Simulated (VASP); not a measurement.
# Li4P2S7 (thiophosphate glass) in VASP: single point with PBE+D3(BJ)

Aim: the single point of Li4P2S7 (thiophosphate glass) with PBE+D3(BJ).

Everything below comes from runs of VASP 6.6.1. Logs are shortened: lines on timing, memory, paths and dates and some standing lists are left out, and cuts for length are marked.

## Step 1: The cell of the first run

The cell holds an amorphous packing of atoms, 26 atoms: a = 8.361 Å, b = 8.361 Å, c = 8.361 Å, α = 90.00°, β = 90.00°, γ = 90.00°.

## Step 2: Single point, PBE+D3(BJ)

The input, INCAR:

```
SYSTEM = Li4P2S7
ALGO     = Normal         ! electronic algorithm
EDIFF    = 1E-7           ! SCF threshold, eV
ENCUT    = 520            ! plane-wave cutoff, eV
GGA      = PE             ! functional
ISIF     = 2              ! what is computed and relaxed
ISMEAR   = -1             ! smearing method
ISYM     = 0            
IVDW     = 12             ! dispersion correction
LASPH    = .True.         ! aspherical terms in the spheres
LCHARG   = .False.        ! write CHGCAR
LREAL    = Auto         
LWAVE    = .False.        ! write WAVECAR
NBANDS   = 83             ! bands
NELM     = 60             ! most SCF steps
PREC     = Accurate       ! precision mode
SIGMA    = 0.05           ! smearing width, eV
```

The input, KPOINTS:

```
k-points
0
Gamma
  1 1 1
  0 0 0
```

The input, POSCAR:

```
Li4P2S7
1.0
    8.3606380796      0.0000000000      0.0000000000
    0.0000000000      8.3606380796      0.0000000000
    0.0000000000      0.0000000000      8.3606380796
P Li S
4 8 14
Direct
    0.4574913203      0.0111318326      0.5045753259
    0.9056920643      0.5592935888      0.6546793938
    0.8550664663      0.4261983012      0.2324061716
    0.4207826948      0.9023046303      0.9301628787
    0.0110779292      0.2960771996      0.9510886359
    0.1574232257      0.7000532593      0.2202774892
    0.5852377083      0.3309144142      0.5175701699
    0.7081023397      0.8307164882      0.7007893507
    0.2140849700      0.6035766140      0.7620441964
    0.2594916088      0.1204915680      0.2479354728
    0.6898982783      1.0877231311      0.2176743667
    0.6410491520      0.6139914384      1.0019504692
    0.3991396151      0.8343466687      0.6827584469
    1.0553779662      0.3691381387      0.6849797067
    0.9253234200      0.6072356370      0.4011797563
    0.6958026252      0.0567248929      0.5160502305
    0.9678076551      0.2107838470      0.2307674628
    0.6611947581      0.9253051732      0.9716351990
    0.2823671554      0.0956947732      0.9636152040
    0.6683372730      0.5315577320      0.7062185538
    0.9922050947      0.7770444580      0.7209663639
    0.4038734101      0.8705850280      0.3138396311
    0.3233426934      0.2089581987      0.5169192191
    0.3484977146      0.6716122815      1.0039055294
   -0.0676210655      0.5656724580      0.0474112016
    0.6156309267      0.3951192474      0.2289455741
```

Potentials or basis: VASP PAW PBE potentials, release 64 (P, Li_sv, S).

Started as:

```console
$ cat potpaw_PBE.64/P/POTCAR potpaw_PBE.64/Li_sv/POTCAR potpaw_PBE.64/S/POTCAR > POTCAR
$ mpirun -np 1 vasp_gam > vasp.out
```

OUTCAR:

```text
SYSTEM = Li4P2S7
   EDIFF = 1E-7
   ENCUT = 520
   GGA = PE
   ISIF = 2
   ISMEAR = -1
   ISYM = 0
   IVDW = 12
   LASPH = .True.
   LREAL = Auto
   NELM = 60
   PREC = Accurate
 IVDW          = 12

 ion  position               nearest neighbor table
   1  0.457  0.011  0.505-  23 2.00  16 2.03  22 2.03  13 2.15
   2  0.906  0.559  0.655-  21 2.04  14 2.04  20 2.04  15 2.16   9 2.76
   3  0.855  0.426  0.232-  26 2.02  17 2.03  25 2.04  15 2.15
   4  0.421  0.902  0.930-  19 2.01  18 2.05  24 2.11  13 2.15
   5  0.011  0.296  0.951-  14 2.34  17 2.47  25 2.48
   6  0.157  0.700  0.220-  24 2.43  15 2.58  22 2.62  25 2.63
   7  0.585  0.331  0.518-  20 2.41  23 2.42  16 2.47  26 2.49
   8  0.708  0.831  0.701-  21 2.42  18 2.43  16 2.44  20 2.52  13 2.59
   9  0.214  0.604  0.762-  21 2.38  24 2.38  14 2.45  13 2.56   2 2.76
  10  0.259  0.120  0.248-  19 2.39  23 2.43  22 2.48  17 2.56
  11  0.690  0.088  0.218-  18 2.48  16 2.51  17 2.54  26 2.65
  12  0.641  0.614  0.002-  24 2.49  25 2.50  20 2.58  18 2.62  26 2.64
  13  0.399  0.834  0.683-   4 2.15   1 2.15   9 2.56   8 2.59
  14  0.055  0.369  0.685-   2 2.04   5 2.34   9 2.45
  15  0.925  0.607  0.401-   3 2.15   2 2.16   6 2.58
  16  0.696  0.057  0.516-   1 2.03   8 2.44   7 2.47  11 2.51
  17  0.968  0.211  0.231-   3 2.03   5 2.47  11 2.54  10 2.56
  18  0.661  0.925  0.972-   4 2.05   8 2.43  11 2.48  12 2.62
  19  0.282  0.096  0.964-   4 2.01  10 2.39
  20  0.668  0.532  0.706-   2 2.04   7 2.41   8 2.52  12 2.58
  21  0.992  0.777  0.721-   2 2.04   9 2.38   8 2.42
  22  0.404  0.871  0.314-   1 2.03  10 2.48   6 2.62
  23  0.323  0.209  0.517-   1 2.00   7 2.42  10 2.43
  24  0.348  0.672  0.004-   4 2.11   9 2.38   6 2.43  12 2.49
  25  0.932  0.566  0.047-   3 2.04   5 2.48  12 2.50   6 2.63
  26  0.616  0.395  0.229-   3 2.02   7 2.49  12 2.64  11 2.65

IMPORTANT INFORMATION: All symmetrisations will be switched off!
NOSYMM: (Re-)initialisation of all symmetry stuff for point group C_1.

----------------------------------------------------------------------------------------

                                     Primitive cell

  volume of cell :     584.4109

  direct lattice vectors                    reciprocal lattice vectors
     8.360638080  0.000000000  0.000000000     0.119608096  0.000000000  0.000000000
     0.000000000  8.360638080  0.000000000     0.000000000  0.119608096  0.000000000
     0.000000000  0.000000000  8.360638080     0.000000000  0.000000000  0.119608096

  length of vectors
     8.360638080  8.360638080  8.360638080     0.119608096  0.119608096  0.119608096

  position of ions in fractional coordinates (direct lattice)
     0.457491320  0.011131833  0.504575326
     0.905692064  0.559293589  0.654679394
[... 110 lines left out ...]
   TEBEG  =    0.0;   TEEND  =   0.0 temperature during run
   PSTRESS=    0.0 pullay stress
   NELECT =     128.0000    total number of electrons
   NUPDOWN=      -1.0000    fix difference up-down
   EMIN   =  10.00;   EMAX   =-10.00  energy-range for DOS
   EFERMI =   0.00;   METHOD = LEGACY
   ISMEAR =    -1;   SIGMA  =   0.05  broadening in eV -4-tet -1-fermi 0-gaus
   EFERMI_NEDOS =   21; number of points for ismear=-14 and -15
   IALGO  =     38    algorithm
   IMIX   =      4    mixing-type and parameters
     AMIX     =   0.40;   BMIX     =  1.00
     AMIX_MAG =   1.60;   BMIX_MAG =  1.00
  volume/ion in A,a.u.               =      22.48       151.68
  Fermi-wavevector in a.u.,A,eV,Ry     =   0.986822  1.864823 13.249588  0.973817
  Thomas-Fermi vector in A             =   2.118231
   LORBIT       =      0    0 simple, 1 ext, 2 COOP (PROOUT), +10 PAW based schemes
   GGA     = PE    functional components
   LHFCALC =     F    Hartree Fock is set to
   AEXX    =    0.0000 exact exchange contribution
   IVDW    =    12    specifies the selected vdW correction
   LEPSILON=     F    determine dielectric tensor
   LRPA    =     F    only Hartree local field effects (RPA)
 non-spin polarized calculation
  energy-cutoff  :      520.00
  volume of cell :      584.41
 maximum number of plane-waves:      7830
 NGX is ok and might be reduce to    64
   NGX = 31   NGY = 31   NGZ = 31

 number of electron     128.0000008 magnetization

 Free energy of the ion-electron system (eV)
  ---------------------------------------------------
  ext. energy  EPLUGINS =         0.00000000
  ---------------------------------------------------
  free energy    TOTEN  =      -113.57915847 eV

  energy without entropy =     -113.57915847  energy(sigma->0) =     -113.57915847

 E-fermi :   2.5992     XC(G=0):  -7.7993

 val. band max:        1.3557377659   @ k =   0.0000   0.0000   0.0000
 cond. band min:       4.0771245726   @ k =   0.0000   0.0000   0.0000
 fundamental gap:      2.7213868067
 Fermi energy:         2.5991701660

 k-point     1 :       0.0000    0.0000    0.0000
  band No.  band energies     occupation
      1     -44.1601      2.00000
      2     -43.6527      2.00000
      3     -43.5344      2.00000
      4     -43.3406      2.00000
      5     -43.3384      2.00000
      6     -43.2595      2.00000
[... 68 lines left out ...]
     75       5.8444      0.00000
     76       5.9546      0.00000
 [bands above 76 left out]

------------------------ aborting loop because EDIFF is reached ----------------------------------------

 Edisp (eV)   -5.81485

 E8    (eV) :    -2.1809

  FORCE on cell =-STRESS in cart. coord.  units (eV):
  Direction    XX          YY          ZZ          XY          YZ          ZX
  --------------------------------------------------------------------------------------
  -------------------------------------------------------------------------------------
  Total       0.96492    -3.01119    -1.16588    -2.12275    -1.05270    -0.41284
  in kB       2.64534    -8.25525    -3.19628    -5.81958    -2.88599    -1.13182
  external pressure =       -2.94 kB  Pullay stress =        0.00 kB

 VOLUME and BASIS-vectors are now :
 -----------------------------------------------------------------------------
  energy-cutoff  :      520.00
  volume of cell :      584.41
      direct lattice vectors                 reciprocal lattice vectors
     8.360638080  0.000000000  0.000000000     0.119608096  0.000000000  0.000000000
     0.000000000  8.360638080  0.000000000     0.000000000  0.119608096  0.000000000
     0.000000000  0.000000000  8.360638080     0.000000000  0.000000000  0.119608096

 POSITION                                       TOTAL-FORCE (eV/Angst)
 -----------------------------------------------------------------------------------
      3.82492      0.09307      4.21857        -0.024811     -0.002154     -0.014823
      7.57216      4.67605      5.47354         0.002151     -0.009144      0.016089
      7.14890      3.56329      1.94306        -0.008366      0.027105      0.000697
      3.51801      7.54384      7.77676        -0.018098      0.014856      0.009621
      0.09262      2.47539      7.95171         0.000774     -0.000710      0.002655
      1.31616      5.85289      1.84166         0.004504      0.005141     -0.005424
[... 18 lines left out ...]
      7.79528      4.72938      0.39639        -0.011683     -0.034384      0.047514
      5.14707      3.30345      1.91413         0.087651      0.001297      0.002370
 -----------------------------------------------------------------------------------
    total drift:                               -0.001461     -0.002139      0.007203

  FREE ENERGIE OF THE ION-ELECTRON SYSTEM (eV)
  ---------------------------------------------------
  free  energy   TOTEN  =      -119.3940090764 eV

  energy  without entropy=     -119.3940090764  energy(sigma->0) =     -119.39400908
```

It took 47 s on 1 thread of Intel Xeon 6975P-C (Granite Rapids), shared host; peak memory 0.54 GiB.

Results:

```
Free energy                : -119.3940 eV
Largest force              : 0.113 eV/Å
Band gap on the k mesh     : 2.72 eV
Dispersion energy per atom : -0.224 eV
```

Forces in eV/Å, atoms in the order of the input:
```
P   -0.025 -0.002 -0.015
P    0.002 -0.009  0.016
P   -0.008  0.027  0.001
P   -0.018  0.015  0.010
Li   0.001 -0.001  0.003
Li   0.005  0.005 -0.005
Li  -0.005 -0.009 -0.005
Li  -0.001  0.000 -0.001
Li  -0.008 -0.019 -0.008
Li   0.006 -0.003 -0.008
Li   0.001  0.010  0.008
Li  -0.006 -0.001  0.003
S    0.026  0.064 -0.014
S   -0.055  0.070 -0.005
S   -0.027 -0.061 -0.020
S   -0.071 -0.016 -0.011
S   -0.045  0.068 -0.003
S   -0.069 -0.005 -0.017
S    0.049 -0.082 -0.014
S    0.078  0.007 -0.017
S   -0.029 -0.056 -0.019
S    0.017  0.055  0.081
S    0.074 -0.086  0.001
S    0.033  0.062 -0.009
S   -0.012 -0.034  0.048
S    0.088  0.001  0.002
```

Caveat: the k points lie up to 0.75 Å⁻¹ apart; the cutoff is under 1.25 times the usual one of these potentials, so pressure, stress and relaxed cells hold a basis-set (Pulay) error.
